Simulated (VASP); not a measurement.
Method: PBEsol GGA, VASP's PBE PAW potentials (set 64) (plane waves; VASP).

A VASP calculation is set up with these files.

INCAR:
```
ALGO=Normal
EDIFF=1E-6
ENCUT=400
GGA=PS
ISIF=2
ISMEAR=0
LASPH=.TRUE.
LCHARG=.FALSE.
LMAXMIX=4
LREAL=Auto
LWAVE=.FALSE.
NELM=100
PREC=Accurate
SIGMA=0.01
SYSTEM=CdIn2O4
```

### POSCAR
```
CdIn2O4
1
    0.0000000000     4.6912520000     4.6912520000
    4.6912520000     0.0000000000     4.6912520000
    4.6912520000     4.6912520000     0.0000000000
Cd In O
2 4 8
Direct
  0.2500000000   0.2500000000   0.2500000000
  0.0000000000   0.0000000000   0.0000000000
  0.1250000000   0.6250000000   0.6250000000
  0.6250000000   0.6250000000   0.1250000000
  0.6250000000   0.1250000000   0.6250000000
  0.6250000000   0.6250000000   0.6250000000
  0.8617500000   0.8617500000   0.8617500000
  0.8352500000   0.3882500000   0.3882500000
  0.8617500000   0.8617500000   0.4147500000
  0.3882500000   0.8352500000   0.3882500000
  0.4147500000   0.8617500000   0.8617500000
  0.3882500000   0.3882500000   0.3882500000
  0.8617500000   0.4147500000   0.8617500000
  0.3882500000   0.3882500000   0.8352500000
```

KPOINTS:
```
Automatic mesh
0
Gamma
3 3 3
0 0 0
```

POTCAR, in this order: Cd In_d O (PBE.64 set). Program: vasp_std.

What VASP printed:

File OSZICAR:
```
       N       E                     dE             d eps       ncg     rms          rms(c)
DAV:   1     0.162698533772E+04    0.16270E+04   -0.49812E+04   608   0.184E+03
DAV:   2     0.236666293374E+03   -0.13903E+04   -0.13372E+04   632   0.557E+02
DAV:   3    -0.620744084327E+02   -0.29874E+03   -0.28754E+03   670   0.248E+02
DAV:   4    -0.884409094815E+02   -0.26367E+02   -0.26077E+02   808   0.782E+01
DAV:   5    -0.889655018511E+02   -0.52459E+00   -0.52286E+00   720   0.120E+01    0.240E+01
DAV:   6    -0.768938921686E+02    0.12072E+02   -0.50593E+01   992   0.598E+01    0.173E+01
DAV:   7    -0.769748678988E+02   -0.80976E-01   -0.57205E+00   680   0.124E+01    0.721E+00
DAV:   8    -0.768151799963E+02    0.15969E+00   -0.83441E-01   920   0.461E+00    0.400E+00
DAV:   9    -0.767665318066E+02    0.48648E-01   -0.20338E-01   880   0.371E+00    0.696E-01
DAV:  10    -0.767617161686E+02    0.48156E-02   -0.50071E-02   776   0.174E+00    0.343E-01
DAV:  11    -0.767622999577E+02   -0.58379E-03   -0.30362E-03   696   0.319E-01    0.199E-01
DAV:  12    -0.767626882517E+02   -0.38829E-03   -0.65784E-04   750   0.190E-01    0.397E-02
DAV:  13    -0.767626701822E+02    0.18069E-04   -0.10446E-04   920   0.663E-02    0.266E-02
DAV:  14    -0.767626740044E+02   -0.38223E-05   -0.24908E-05   652   0.217E-02    0.958E-03
DAV:  15    -0.767626737923E+02    0.21210E-06   -0.18168E-06   496   0.971E-03
   1 F= -.76762674E+02 E0= -.76762674E+02  d E =-.927136E-28
```

File OUTCAR:
```
------------------------ aborting loop because EDIFF is reached ----------------------------------------
  FORCE on cell =-STRESS in cart. coord.  units (eV):
  Direction    XX          YY          ZZ          XY          YZ          ZX
  --------------------------------------------------------------------------------------
  Total      -14.6585101    -14.6585101    -14.6585101     -0.0000000      0.0000000     -0.0000000
  in kB     -113.7376183   -113.7376183   -113.7376183     -0.0000000      0.0000000     -0.0000000
  external PRESSURE =    -113.7376183 kB  Pullay stress =       0.0000000 kB
  volume of cell :      206.49
      direct lattice vectors                 reciprocal lattice vectors
     0.000000000  4.691252000  4.691252000    -0.106581356  0.106581356  0.106581356
     4.691252000  0.000000000  4.691252000     0.106581356 -0.106581356  0.106581356
     4.691252000  4.691252000  0.000000000     0.106581356  0.106581356 -0.106581356
 POSITION                                       TOTAL-FORCE (eV/Angst)
 -----------------------------------------------------------------------------------
      2.34563      2.34563      2.34563         0.000000     -0.000000     -0.000000
      0.00000      0.00000      0.00000        -0.000000     -0.000000     -0.000000
      5.86407      3.51844      3.51844         0.000000     -0.000000     -0.000000
      3.51844      3.51844      5.86407         0.000000     -0.000000     -0.000000
      3.51844      5.86407      3.51844         0.000000     -0.000000     -0.000000
      5.86407      5.86407      5.86407        -0.000000     -0.000000     -0.000000
      8.08537      8.08537      8.08537        -0.085498     -0.085498     -0.085498
      3.64276      5.73975      5.73975         0.085498     -0.085498     -0.085498
      5.98838      5.98838      8.08537         0.085498      0.085498     -0.085498
      5.73975      3.64276      5.73975        -0.085498      0.085498     -0.085498
      8.08537      5.98838      5.98838        -0.085498      0.085498      0.085498
      3.64276      3.64276      3.64276         0.085498      0.085498      0.085498
      5.98838      8.08537      5.98838         0.085498     -0.085498      0.085498
      5.73975      5.73975      3.64276        -0.085498     -0.085498      0.085498
 -----------------------------------------------------------------------------------
    total drift:                                0.000000      0.000000      0.000000
  FREE ENERGIE OF THE ION-ELECTRON SYSTEM (eV)
  ---------------------------------------------------
  free  energy   TOTEN  =       -76.7626737923 eV

  energy  without entropy=      -76.7626737923  energy(sigma->0) =      -76.76267379
```
(Selected blocks of OUTCAR.)

### OUTCAR
```
 val. band max:        2.7743329331   @ k =  -0.3333   0.3333   0.0000

 cond. band min:       3.5025111850   @ k =   0.0000   0.0000   0.0000


 Fermi energy:         2.8508571596

 k-point     1 :       0.0000    0.0000    0.0000
  band No.  band energies     occupation
      1     -14.1884      2.00000
      2     -13.6419      2.00000
      3     -13.6419      2.00000
      4     -13.6419      2.00000
      5     -13.3915      2.00000
      6     -13.1655      2.00000
      7     -13.1655      2.00000
      8     -13.1655      2.00000
      9      -9.4105      2.00000
     10      -9.3990      2.00000
     11      -9.3990      2.00000
     12      -9.2033      2.00000
     13      -9.2033      2.00000
     14      -9.2033      2.00000
     15      -9.1819      2.00000
     16      -9.1819      2.00000
     17      -9.1819      2.00000
     18      -9.0789      2.00000
     19      -9.0789      2.00000
     20      -8.9657      2.00000
     21      -8.9657      2.00000
     22      -8.9657      2.00000
     23      -8.8605      2.00000
     24      -8.8605      2.00000
     25      -8.8605      2.00000
     26      -8.2443      2.00000
     27      -8.2443      2.00000
     28      -8.2443      2.00000
     29      -3.1884      2.00000
     30      -3.1884      2.00000
     31      -3.0901      2.00000
     32      -3.0901      2.00000
     33      -3.0901      2.00000
     34      -3.0792      2.00000
     35      -3.0792      2.00000
     36      -3.0792      2.00000
     37      -2.9565      2.00000
     38      -2.9565      2.00000
     39      -1.7888      2.00000
     40      -1.7615      2.00000
     41      -1.7615      2.00000
     42      -1.7615      2.00000
     43      -1.5393      2.00000
     44      -0.3737      2.00000
     45      -0.3737      2.00000
     46       0.9214      2.00000
     47       0.9214      2.00000
     48       0.9214      2.00000
     49       1.2679      2.00000
     50       1.2679      2.00000
     51       1.2679      2.00000
...
```

At this cut-off the stress carries a Pulay error, which pulls relaxed volumes low.  Unless said otherwise, spin-orbit coupling is left out, though it shifts the bands of the heavy elements here.

The structure comes from a computed database's CdIn2O4 entry; how it stands against other phases isn't given here. The cell was not relaxed at this level. The run is one of a series of settings (KPOINTS 3×3×3 Γ-centred mesh against the base run), some of them coarse on purpose.
